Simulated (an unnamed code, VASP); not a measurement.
# Ta (Ta slab, plane (3, 1, 0)): VASP beside the unnamed code, part 3 of 3

Aim: how closely do two programs agree when they are given the same cell, functional and k mesh? Of the first pair: The structure shown is the start of the unnamed-code relaxation below; VASP solves that cell, so the two are compared at the walk's first step.

VASP 6.6.1 and the unnamed code.

So far. Step 4 (Differences): The forces differ by 2.4 meV/Å r.m.s., which is 0.6 % of the r.m.s. force of 0.421 eV/Å (both taken over all components). Where the cell holds vacuum, a pressure given here is an average over it and none of the material. Step 5 (unnamed code: relaxation, PBE): This is the run of step 2 again, met here at its other cell.

## 6. VASP: single point, PBE, relaxed atoms in a fixed cell, pair 2

Level of this step: PBE; plane waves and PAW (Ta_pv) (VASP).

The same cell, functional, mesh and smearing now go to VASP, with its own data sets.

File INCAR:

```
SYSTEM = Ta
PREC = Accurate
ENCUT = 400
EDIFF = 1E-06
NELM = 120
ISMEAR = -1
SIGMA = 0.1
LREAL = .FALSE.
ALGO = Normal
GGA = PE
NBANDS = 129
LASPH = .TRUE.
LORBIT = 11
LWAVE = .FALSE.
LCHARG = .FALSE.
ISIF = 2
GGA_COMPAT = .FALSE.
KPAR = 4
```

File POSCAR:

```
Ta
1.0
    5.4766761838      0.0000000000      0.0000000000
    0.9957593061      3.1488674087      0.0000000000
    0.0000000000      0.0000000000     29.7985010762
Ta
19
Direct
    0.7999999998      0.6000000001      0.1677936748
    0.1999999998      0.9000000001      0.2028411146
    0.5999999998      0.2000000001      0.2378885543
    0.9983788223      0.5008105889      0.2714898110
    0.3957884999      0.8021057501      0.3084325630
    0.8008879716      0.0995560142      0.3436408926
    0.2016340773      0.3991829614      0.3792426761
    0.6011040446      0.6994479777      0.4145697228
    0.0013335146      0.9993332427      0.4500138376
    0.4021231232      0.2989384384      0.4855391640
    0.8027862260      0.5986068870      0.5210885373
    0.2038397657      0.8980801172      0.5565775247
    0.6031249318      0.1984375341      0.5920821208
    0.0033745689      0.4983127156      0.6272478386
    0.4072728921      0.7963635540      0.6623600126
    0.8056321910      0.0971839045      0.6999826495
    0.2081130803      0.3959434599      0.7336140232
    0.6208506931      0.6895746535      0.7701940551
    0.0246626786      0.9876686607      0.7971930692
```

File KPOINTS:

```
Automatic mesh
0
Gamma
7 7 1
0 0 0
```

Potentials, in the order of the species: Ta_pv (PBE family, release 64).

Command:

```sh
mpirun -np 4 vasp_std
```

The program printed:

```text
[banner, memory and clock lines left out]
running    4 mpi-ranks, on    1 nodes
[...]
[... a notice as in an earlier step ...]

 LDA part: xc-table for (Slater+PW92), standard interpolation
 POSCAR, INCAR and KPOINTS ok, starting setup
[...]
entering main loop
       N       E                     dE             d eps       ncg     rms          rms(c)
DAV:   1     0.195779384807E+04    0.19578E+04   -0.10397E+05  4904   0.131E+03
DAV:   2    -0.127461091182E+03   -0.20853E+04   -0.20232E+04  4600   0.426E+02
DAV:   3    -0.231211256694E+03   -0.10375E+03   -0.98489E+02  5432   0.819E+01
DAV:   4    -0.235656719489E+03   -0.44455E+01   -0.43569E+01  5384   0.152E+01
[...]
DAV:  34    -0.219169074064E+03   -0.40271E-05   -0.92676E-07  3216   0.200E-03    0.192E-03
DAV:  35    -0.219169075086E+03   -0.10216E-05   -0.27578E-07  3000   0.119E-03    0.833E-04
DAV:  36    -0.219169075368E+03   -0.28216E-06   -0.13823E-07  2816   0.799E-04
   1 F= -.21916908E+03 E0= -.21877408E+03  d E =-.789994E+00
```

Parts of OUTCAR (step 6):

```text
  Total       -4.0066578     -5.1669931     -2.6811369     -0.4077003     -0.2160360      0.6831701
  in kB      -12.4918562    -16.1095203     -8.3591806     -1.2711176     -0.6735517      2.1299704
  external PRESSURE =     -12.3201857 kB  Pullay stress =       0.0000000 kB

 POSITION                                       TOTAL-FORCE (eV/Angst)
 -----------------------------------------------------------------------------------
      4.97880      1.88932      5.00000        -0.026681      0.008437      1.658781
      1.99152      2.83398      6.04436        -0.483108      0.152772     -0.726148
      3.48516      0.62977      7.08872         0.497335     -0.157271     -0.944464
      5.96648      1.57699      8.08999         0.001156     -0.000365     -0.003695
      2.96631      2.52572      9.19083         0.001916     -0.000606      0.003641
      4.48534      0.31349     10.23998         0.003393     -0.001073      0.006168
      1.50177      1.25697     11.30086        -0.000398      0.000126     -0.002558
      3.98853      2.20247     12.35356         0.000669     -0.000212     -0.004006
      1.00240      3.14677     13.40974        -0.001594      0.000504     -0.001737
      2.49997      0.94132     14.46834         0.002187     -0.000692     -0.001266
      4.99267      1.88493     15.52766         0.000160     -0.000051     -0.000878
      2.01064      2.82794     16.58518        -0.003052      0.000965      0.008480
      3.50072      0.62485     17.64316         0.006733     -0.002129     -0.005310
      0.51468      1.56912     18.69105        -0.000644      0.000204     -0.009677
[...]
-----------------------------------------------------------------------------------
    total drift:                                0.000518     -0.000169     -0.000507

  FREE ENERGIE OF THE ION-ELECTRON SYSTEM (eV)
  ---------------------------------------------------
  free  energy   TOTEN  =      -219.1690753683 eV

  energy  without entropy=     -218.3790811400  energy(sigma->0) =     -218.77407825

[... 2 parts as in an earlier step ...]

[... 1 further part left out ...]
[key lines of the parts left out:]
E-fermi :   2.5483
```

## 7. Side by side

What differs besides the data sets and the points named for the pairs above, as far as they apply: the data sets hold 247 valence electrons in the unnamed code (on its PAW soft_1 files) and 209 in VASP. Total energies have different zeros and are not compared.

Forces on 7 of the 19 atoms, those with the largest forces and the largest differences (eV/Å; atoms numbered as in POSCAR):

| atom | unnamed code x, y, z | VASP x, y, z |
| --- | --- | --- |
| Ta1 | -0.028, 0.009, 1.659 | -0.027, 0.008, 1.659 |
| Ta2 | -0.478, 0.151, -0.723 | -0.483, 0.153, -0.726 |
| Ta3 | 0.496, -0.157, -0.936 | 0.497, -0.157, -0.944 |
| Ta16 | -0.006, 0.002, 0.013 | -0.008, 0.003, 0.016 |
| Ta17 | -0.005, 0.002, -0.021 | -0.005, 0.002, -0.018 |
| Ta18 | 0.017, -0.005, -0.003 | 0.021, -0.007, -0.002 |
| Ta19 | 0.000, 0.000, 0.018 | -0.002, 0.001, 0.028 |

The forces differ by 2.4 meV/Å r.m.s., which is 0.8 % of the r.m.s. force of 0.287 eV/Å (both taken over all components). Where the cell holds vacuum, a pressure given here is an average over it and none of the material.

## 8. Outcome

```
r.m.s. force difference (single point, PBE, start cell, pair 1)                    : 0.57 % of the r.m.s. force
r.m.s. force difference (single point, PBE, relaxed atoms in a fixed cell, pair 2) : 0.82 % of the r.m.s. force
```

The r.m.s. force difference is 0.82 % of the r.m.s. force (single point, PBE, relaxed atoms in a fixed cell, pair 2), within the 3 % picked in this series as the mark of a large difference. The data sets hold unlike numbers of valence electrons (247 in the unnamed code and 209 in VASP), so part of the differences may come from the potentials. Such differences can come from data sets, numerical settings and the points named under the comparisons, not from the functional's error against experiment.

[Lines on the potential files, build, host, timing and source positions are cut from VASP's logs without a mark.]

[Logs are printed without paths, hosts, clocks, repeated set-up lines and the standing remarks that a program may print on its own settings, such as how far it seeks lower states.]

[Hosts, paths, dates, database ids (printed as entryN), source tags and the programs' standing remarks are cut or masked in the printed files.]

[VASP runs that did not converge can be left out without a line of their own.]
